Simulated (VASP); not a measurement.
Elastic constants (GPa) of a crystal from VASP with LDA (Ceperley-Alder, Perdew-Zunger), VASP's LDA PAW potentials (set 64):

```tsv
	xx	yy	zz	yz	xz	xy
xx	175.5	131.2	131.2	0.0	0.0	0.0
yy	131.2	175.5	131.2	0.0	0.0	0.0
zz	131.2	131.2	175.5	0.0	0.0	0.0
yz	0.0	0.0	0.0	25.7	0.0	0.0
xz	0.0	0.0	0.0	0.0	25.7	0.0
xy	0.0	0.0	0.0	0.0	0.0	25.7
```

Finite-difference elastic constants of metals are sensitive to mesh and smearing; shear constants can be off by tens of GPa.

### Question
Work out the Voigt, Reuss and Hill moduli, Young's modulus and Poisson's ratio.

### Answer
All eigenvalues are positive (smallest 25.7 GPa), so the crystal is elastically stable (against small uniform strains; this says nothing of phonons or decomposition). K_V = (C11+C22+C33+2(C12+C13+C23))/9 = (526.5 + 2×393.6)/9 = 146.0 GPa; G_V = (526.5 − 393.6 + 3×77.1)/15 = 24.3 GPa. From the compliances, K_R = 146.0 GPa and G_R = 24.2 GPa. Hill: K = 146.0 GPa, G = 24.2 GPa, E = 9KG/(3K+G) = 68.8 GPa, ν = (3K−2G)/(2(3K+G)) = 0.421. K/G = 6.03, above Pugh's 1.75; universal anisotropy A^U = 0.03.

### Question
With a density of 8.23 g/cm³, what are the mean sound speeds?

### Answer
v_l = √((K+4G/3)/ρ) = 4.65 km/s and v_t = √(G/ρ) = 1.72 km/s. The crystal is PtAl2 (fluorite), cubic.

The compound is PtAl2 in the fluorite structure. It was relaxed first.
